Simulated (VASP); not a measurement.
# ScB2 (Fm-3m) in VASP: notebook, part 3 of 4

VASP 6.6.1.

## Step 5: Relaxation of cell and atoms, r2SCAN, target pressure 40 GPa, at which the enthalpy is minimised

This run uses another cell than the first one, of 10.61 Å³/atom.

POSCAR

```
ScB2
1.0
    0.0000000000      2.5150000000      2.5150000000
    2.5150000000      0.0000000000      2.5150000000
    2.5150000000      2.5150000000      0.0000000000
Sc B
1 2
Direct
    0.0000000000      0.0000000000      0.0000000000
    0.2500000000      0.2500000000      0.2500000000
    0.7500000000      0.7500000000      0.7500000000
```

INCAR.step1

```
PREC = Accurate
ENCUT = 550
ISMEAR = -1
SIGMA = 0.1
LREAL = F
LASPH = T
NELM = 120
GGA = PE
ALGO = Normal
EDIFF = 1E-5
LWAVE = T
LCHARG = F
GGA_COMPAT = F
IBRION = 2
ISIF = 3
EDIFFG = -0.005
NELMIN = 4
NSW = 100
```

INCAR.step2

```
PREC = Accurate
ENCUT = 550
EDIFF = 1E-7
ISMEAR = -1
SIGMA = 0.1
LREAL = F
LASPH = T
NELM = 120
ALGO = Normal
ISIF = 3
LWAVE = F
LCHARG = F
METAGGA = R2SCAN
LMIXTAU = T
IBRION = 2
NSW = 60
EDIFFG = -0.02
PSTRESS = 400.0
ISTART = 1
GGA_COMPAT = F
NELMIN = 4
```

KPOINTS

```
Automatic mesh
0
Gamma
  9 9 9
```

Potentials or basis: VASP PAW PBE potentials, release 64 (Sc_sv, B).

On the command line:

```bash
$ cat potpaw_PBE.64/Sc_sv/POTCAR potpaw_PBE.64/B/POTCAR > POTCAR
$ cp INCAR.step1 INCAR
$ mpirun -np 1 vasp_std > vasp.out
$ cp INCAR.step2 INCAR
$ mpirun -np 1 vasp_std > vasp.out
```

OUTCAR:

```text
PREC = Accurate
   ENCUT = 550
   EDIFF = 1E-7
   ISMEAR = -1
   LREAL = F
   LASPH = T
   NELM = 120
   ISIF = 3
   METAGGA = R2SCAN
   IBRION = 2
   NSW = 60
   EDIFFG = -0.02
   PSTRESS = 400.0
   ISTART = 1
   NELMIN = 4

 ion  position               nearest neighbor table
   1  0.000  0.000  0.000-   3 2.18   3 2.18   3 2.18   2 2.18   3 2.18   2 2.18   2 2.18   2 2.18

   2  0.250  0.250  0.250-   1 2.18   1 2.18   1 2.18   1 2.18
   3  0.750  0.750  0.750-   1 2.18   1 2.18   1 2.18   1 2.18

  LATTYP: Found a face centered cubic cell.
 ALAT       =     5.0300000000

  Lattice vectors:

 A1 = (   0.0000000000,   2.5150000000,   2.5150000000)
 A2 = (   2.5150000000,   0.0000000000,   2.5150000000)
 A3 = (   2.5150000000,   2.5150000000,   0.0000000000)

Analysis of symmetry for initial positions (statically):
=====================================================================
 Subroutine PRICEL returns:
 Original cell was already a primitive cell.

 Routine SETGRP: Setting up the symmetry group for a
 face centered cubic supercell.

 Subroutine GETGRP returns: Found 48 space group operations
 (whereof 48 operations were pure point group operations)
 out of a pool of 48 trial point group operations.

The static configuration has the point symmetry O_h .

Analysis of symmetry for dynamics (positions and initial velocities):
=====================================================================
 Subroutine PRICEL returns:
 Original cell was already a primitive cell.

 Routine SETGRP: Setting up the symmetry group for a
 face centered cubic supercell.

 Subroutine GETGRP returns: Found 48 space group operations
 (whereof 48 operations were pure point group operations)
 out of a pool of 48 trial point group operations.

The dynamic configuration has the point symmetry O_h .

 Subroutine INISYM returns: Found 48 space group operations
 (whereof 48 operations are pure point group operations),
 and found     1 'primitive' translations

----------------------------------------------------------------------------------------

                                     Primitive cell

  volume of cell :      31.8159

  direct lattice vectors                    reciprocal lattice vectors
     0.000000000  2.515000000  2.515000000    -0.198807157  0.198807157  0.198807157
     2.515000000  0.000000000  2.515000000     0.198807157 -0.198807157  0.198807157
     2.515000000  2.515000000  0.000000000     0.198807157  0.198807157 -0.198807157

  length of vectors
     3.556747109  3.556747109  3.556747109     0.344344097  0.344344097  0.344344097

  position of ions in fractional coordinates (direct lattice)
     0.000000000  0.000000000  0.000000000
     0.250000000  0.250000000  0.250000000
     0.750000000  0.750000000  0.750000000

  ion indices of the primitive-cell ions
   primitive index   ion index
                 1           1
                 2           2
                 3           3

----------------------------------------------------------------------------------------

 KPOINTS: Automatic mesh

Automatic generation of k-mesh.
 Grid dimensions read from file:
[... 52 lines left out ...]
   ions per type =               1   2
   NGX,Y,Z   is equivalent  to a cutoff of  13.09, 13.09, 13.09 a.u.
   NGXF,Y,Z  is equivalent  to a cutoff of  26.17, 26.17, 26.17 a.u.
 SYSTEM =  unknown system
   PREC   = accura    normal or accurate (medium, high low for compatibility)
   ISTART =      1    job   : 0-new  1-cont  2-samecut
   ICHARG =      0    charge: 1-file 2-atom 10-const
   ISPIN  =      1    spin polarized calculation?
   LNONCOLLINEAR =      F non collinear calculations
   LSORBIT =      F    spin-orbit coupling
   LASPH  =      T    aspherical Exc in radial PAW
   ENCUT  =  550.0 eV  40.42 Ry    6.36 a.u.   6.80  6.80  6.80*2*pi/ulx,y,z
   NELM   =    120;   NELMIN=  4; NELMDL=  0     # of ELM steps
   EDIFF  = 0.1E-06   stopping-criterion for ELM
   LREAL  =      F    real-space projection
   EDIFFG = -.2E-01   stopping-criterion for IOM
   NSW    =     60    number of steps for IOM
   IBRION =      2    ionic relax: 0-MD 1-quasi-New 2-CG
   NFREE  =      1    steps in history (QN), initial steepest desc. (CG)
   ISIF   =      3    stress and relaxation
   ISYM   =      2    0-nonsym 1-usesym 2-fastsym
   POTIM  = 0.5000    time-step for ionic-motion
   TEBEG  =    0.0;   TEEND  =   0.0 temperature during run
   PSTRESS=  400.0 pullay stress
   NELECT =      17.0000    total number of electrons
   NUPDOWN=      -1.0000    fix difference up-down
   EMIN   =  10.00;   EMAX   =-10.00  energy-range for DOS
   EFERMI =   0.00;   METHOD = LEGACY
   ISMEAR =    -1;   SIGMA  =   0.10  broadening in eV -4-tet -1-fermi 0-gaus
   EFERMI_NEDOS =   21; number of points for ismear=-14 and -15
   IALGO  =     38    algorithm
   IMIX   =      4    mixing-type and parameters
     AMIX     =   0.40;   BMIX     =  1.00
     AMIX_MAG =   1.60;   BMIX_MAG =  1.00
  volume/ion in A,a.u.               =      10.61        71.57
  Fermi-wavevector in a.u.,A,eV,Ry     =   1.328444  2.510395 24.011053  1.764763
  Thomas-Fermi vector in A             =   2.457681
   LORBIT       =      0    0 simple, 1 ext, 2 COOP (PROOUT), +10 PAW based schemes
   METAGGA = R2SCAN    functional components
   LHFCALC =     F    Hartree Fock is set to
   AEXX    =    0.0000 exact exchange contribution
   IVDW    =     0    specifies the selected vdW correction
   LEPSILON=     F    determine dielectric tensor
   LRPA    =     F    only Hartree local field effects (RPA)
 conjugate gradient relaxation of ions
 non-spin polarized calculation
  energy-cutoff  :      550.00
  volume of cell :       31.82
 maximum number of plane-waves:       944
   NGX = 13   NGY = 13   NGZ = 13

--------------------------------------- Ionic step        1  -------------------------------------------

 number of electron      17.0000000 magnetization

 Free energy of the ion-electron system (eV)
  ---------------------------------------------------
  ext. energy  EPLUGINS =         0.00000000
  ---------------------------------------------------
  free energy    TOTEN  =       -22.42182612 eV

  energy without entropy =      -22.39228829  energy(sigma->0) =      -22.40705720

------------------------ aborting loop because EDIFF is reached ----------------------------------------

  FORCE on cell =-STRESS in cart. coord.  units (eV):
  Direction    XX          YY          ZZ          XY          YZ          ZX
  --------------------------------------------------------------------------------------
  -------------------------------------------------------------------------------------
  Total        6.8132938      6.8132938      6.8132938      0.0000000      0.0000000     -0.0000000
  in kB      343.1023833    343.1023833    343.1023833      0.0000000      0.0000000     -0.0000000
  external PRESSURE =     -56.8976167 kB  Pullay stress =     400.0000000 kB
[... 65 lines left out ...]
--------------------------------------- Ionic step        3  -------------------------------------------

 number of electron      17.0000003 magnetization

 Free energy of the ion-electron system (eV)
  ---------------------------------------------------
  ext. energy  EPLUGINS =         0.00000000
  ---------------------------------------------------
  free energy    TOTEN  =       -22.23662231 eV

  energy without entropy =      -22.20734806  energy(sigma->0) =      -22.22198519

 E-fermi :   5.4172     XC(G=0): -12.5255

 val. band max:        5.3490105886   @ k =  -0.3333   0.4444   0.1111
 cond. band min:       5.5547673024   @ k =   0.3333   0.2222   0.1111
 fundamental gap:      0.2057567138
 Fermi energy:         5.4172269554

 k-point     1 :       0.0000    0.0000    0.0000
  band No.  band energies     occupation
      1     -43.6859      2.00000
      2     -21.4872      2.00000
      3     -21.4872      2.00000
      4     -21.4872      2.00000
      5      -5.5409      2.00000
      6       2.3961      2.00000
      7       2.3961      2.00000
      8       2.3961      2.00000
      9       6.9367      0.00000
     10       9.2099      0.00000
     11       9.2099      0.00000
     12      11.4659      0.00000
[... 331 lines left out ...]
 k-point    24 :       0.4444    0.4444    0.0000
  band No.  band energies     occupation
      1     -43.6353      2.00000
      2     -21.8679      2.00000
      3     -21.6420      2.00000
      4     -21.6420      2.00000
      5      -1.1306      2.00000
      6      -0.0289      2.00000
      7       0.8736      2.00000
      8       4.3401      1.99996
      9       4.3401      1.99996
     10       8.3347      0.00000
     11       8.3347      0.00000
     12      10.6573      0.00000

 [... further k-points ...]

------------------------ aborting loop because EDIFF is reached ----------------------------------------

  FORCE on cell =-STRESS in cart. coord.  units (eV):
  Direction    XX          YY          ZZ          XY          YZ          ZX
  --------------------------------------------------------------------------------------
  -------------------------------------------------------------------------------------
  Total        7.7379293      7.7379293      7.7379293      0.0000000      0.0000000     -0.0000000
  in kB      399.7163082    399.7163082    399.7163082      0.0000000      0.0000000     -0.0000000
  external PRESSURE =      -0.2836918 kB  Pullay stress =     400.0000000 kB
[... 22 lines left out ...]
  energy  without entropy=      -22.2073480589  energy(sigma->0) =      -22.22198519

  enthalpy is  TOTEN    =       -14.4932011574 eV   P V=        7.7434211562

 reached required accuracy - stopping structural energy minimisation
```

It took 3.8 min on 1 thread of Intel Xeon Platinum 8259CL at 2.50GHz (Skylake/Cascade Lake), shared host; peak memory 0.18 GiB.

Results:

```
Free energy                                                : -22.2366 eV
Relaxed volume                                             : 10.34 Å³/atom
Relaxed cell                                               : a = 3.527 Å, b = 3.527 Å, c = 3.527 Å, α = 60.00°, β = 60.00°, γ = 60.00°
Space group after relaxing (to 0.1 Å)                      : Fm-3m (No. 225)
Energy change on relaxing (the run minimises the enthalpy) : +61.7 meV/atom
Ionic steps                                                : 3
Pressure after relaxing                                    : 40.0 GPa
Band gap on the k mesh                                     : zero (an odd number of electrons rules out a gap without spin polarisation)
```

Step by step:
| step | energy change (eV) | largest force (eV/Å) | pressure (GPa) | volume (Å³) |
| --- | --- | --- | --- | --- |
| 1 | 0.0000 | 0.0000 | 34.31 | 31.82 |
| 2 | 0.4301 | 0.0000 | 47.09 | 30.11 |
| 3 | 0.1852 | 0.0000 | 39.97 | 31.02 |

Final structure:
```cif
data_structure
_symmetry_space_group_name_H-M 'P 1'
_symmetry_Int_Tables_number 1
_cell_length_a 3.5267
_cell_length_b 3.5267
_cell_length_c 3.5267
_cell_angle_alpha 60.000
_cell_angle_beta 60.000
_cell_angle_gamma 60.000
_cell_volume 31.02
loop_
_atom_site_label
_atom_site_type_symbol
_atom_site_fract_x
_atom_site_fract_y
_atom_site_fract_z
_atom_site_occupancy
Sc1 Sc 0.00000 0.00000 0.00000 1
B1 B 0.25000 0.25000 0.25000 1
B2 B 0.75000 0.75000 0.75000 1
```

Caveat: the cell is relaxed towards a set pressure, so the run minimises the enthalpy, not the energy; the PAW data sets were made with another functional, which shifts forces and pressure a little; an odd number of electrons without spin polarisation forces a metal; a magnetic or distorted state may lie lower.

(Continued in part 4 of 4.)

The gap in the log of VASP goes by the Fermi energy; the results here count the filled bands.